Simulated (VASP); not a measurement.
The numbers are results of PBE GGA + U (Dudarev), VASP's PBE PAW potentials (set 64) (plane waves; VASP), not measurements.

VASP input:

**POSCAR**
```
MnAs
1
    1.9072440000    -3.1406900000     0.0000000000
    1.9072440000     3.1406900000     0.0000000000
    0.0000000000     0.0000000000     5.7573900000
Mn As
2 2
Direct
  0.0000000000   0.0000000000   0.5000000000
  0.0000000000   0.0000000000   0.0000000000
  0.3333330000   0.6666670000   0.2500000000
  0.6932610000   0.3599270000   0.7500000000
```

### KPOINTS
```
Automatic mesh
0
Gamma
9 9 5
0 0 0
```

**INCAR**
```
SYSTEM=MnAs
PREC=Accurate; ENCUT=400; LREAL=F
LASPH=T
EDIFF=1E-6; NELM=100; ALGO=Normal
LMAXMIX=4
ISMEAR=1; SIGMA=0.1
GGA=PE
MAGMOM=2*3.6 2*0.0
ISPIN=2
LDAUL=2 -1
LDAUU=4.0 0
LDAUJ=0 0
LDAU=T; LDAUTYPE=2; LDAUPRINT=1
ISIF=2
LWAVE=F; LCHARG=F; LORBIT=10
```

POTCAR, in this order: Mn_pv As (PBE.64 set). Program: vasp_std.

Output of the run:

### OSZICAR
```
       N       E                     dE             d eps       ncg     rms          rms(c)
DAV:   1     0.298677983127E+03    0.29868E+03   -0.17448E+04 14424   0.122E+03
DAV:   2    -0.606815096283E+01   -0.30475E+03   -0.29263E+03 13050   0.365E+02
DAV:   3    -0.232475172459E+02   -0.17179E+02   -0.16780E+02 14760   0.934E+01
DAV:   4    -0.236180051214E+02   -0.37049E+00   -0.36747E+00 14086   0.129E+01
DAV:   5    -0.236227807284E+02   -0.47756E-02   -0.47741E-02 14444   0.173E+00    0.158E+01
DAV:   6    -0.242598772076E+02   -0.63710E+00   -0.30118E+01 13614   0.579E+01    0.200E+01
DAV:   7    -0.237687074630E+02    0.49117E+00   -0.48249E+00 13370   0.251E+01    0.803E+00
DAV:   8    -0.238359937914E+02   -0.67286E-01   -0.49807E-01 15032   0.626E+00    0.458E+00
DAV:   9    -0.238180692211E+02    0.17925E-01   -0.11037E-01 14402   0.281E+00    0.146E+00
DAV:  10    -0.238349977826E+02   -0.16929E-01   -0.55654E-02 14636   0.259E+00    0.458E-01
DAV:  11    -0.238382633628E+02   -0.32656E-02   -0.47859E-03 13934   0.773E-01    0.147E-01
DAV:  12    -0.238383183441E+02   -0.54981E-04   -0.37907E-04 14426   0.142E-01    0.567E-02
DAV:  13    -0.238383527005E+02   -0.34356E-04   -0.13921E-04 14958   0.764E-02    0.353E-02
DAV:  14    -0.238383631183E+02   -0.10418E-04   -0.10215E-05 13432   0.349E-02    0.167E-02
DAV:  15    -0.238383641954E+02   -0.10771E-05   -0.54699E-06 12982   0.179E-02    0.819E-03
DAV:  16    -0.238383646311E+02   -0.43570E-06   -0.17055E-06  9516   0.117E-02
   1 F= -.23838365E+02 E0= -.23838366E+02  d E =0.513223E-05  mag=     7.9626
```

OUTCAR:
```
------------------------ aborting loop because EDIFF is reached ----------------------------------------
  FORCE on cell =-STRESS in cart. coord.  units (eV):
  Direction    XX          YY          ZZ          XY          YZ          ZX
  --------------------------------------------------------------------------------------
  Total        3.4815832      5.6803584      5.1290603      0.5373519      0.0000000      0.0000000
  in kB       80.8724106    131.9469482    119.1410484     12.4819477      0.0000000      0.0000000
  external PRESSURE =     110.6534691 kB  Pullay stress =       0.0000000 kB
  volume of cell :       68.97
      direct lattice vectors                 reciprocal lattice vectors
     1.907244000 -3.140690000  0.000000000     0.262158381 -0.159200685  0.000000000
     1.907244000  3.140690000  0.000000000     0.262158381  0.159200685  0.000000000
     0.000000000  0.000000000  5.757390000     0.000000000  0.000000000  0.173689814
 POSITION                                       TOTAL-FORCE (eV/Angst)
 -----------------------------------------------------------------------------------
      0.00000      0.00000      2.87870         0.336390      0.036846     -0.045919
      0.00000      0.00000      0.00000         0.336390      0.036846      0.045919
      1.90724      1.04690      1.43935         0.003189     -0.309558      0.000000
      2.00869     -1.04690      4.31804        -0.675969      0.235865      0.000000
 -----------------------------------------------------------------------------------
    total drift:                               -0.000108     -0.000011     -0.000000
  FREE ENERGIE OF THE ION-ELECTRON SYSTEM (eV)
  ---------------------------------------------------
  free  energy   TOTEN  =       -23.8383646311 eV

  energy  without entropy=      -23.8383697633  energy(sigma->0) =      -23.83836634

 total charge

# of ion       s       p       d       tot
------------------------------------------
    1        0.292   6.262   4.950  11.504
    2        0.292   6.262   4.950  11.504
    3        1.242   1.571   0.037   2.850
    4        1.242   1.573   0.037   2.853
--------------------------------------------------
tot          3.068  15.667   9.975  28.710

 magnetization (x)

# of ion       s       p       d       tot
------------------------------------------
    1        0.045   0.035   4.073   4.153
    2        0.045   0.035   4.073   4.153
    3        0.019  -0.240   0.010  -0.212
    4        0.018  -0.241   0.010  -0.212
--------------------------------------------------
tot          0.127  -0.410   8.165   7.882
```
(Selected blocks of OUTCAR.)

The moments were started parallel, and other spin orders were not tried in this run.

The compound is MnAs in the NiAs type structure. The cell was not relaxed at this level, atoms are displaced from their ideal sites. The run is one of a series of settings (LDAU = .TRUE., LDAUJ = 0 0, LDAUL = 2 -1, LDAUTYPE = 2, LDAUU = 4.0 0 against the base run), some of them coarse on purpose.
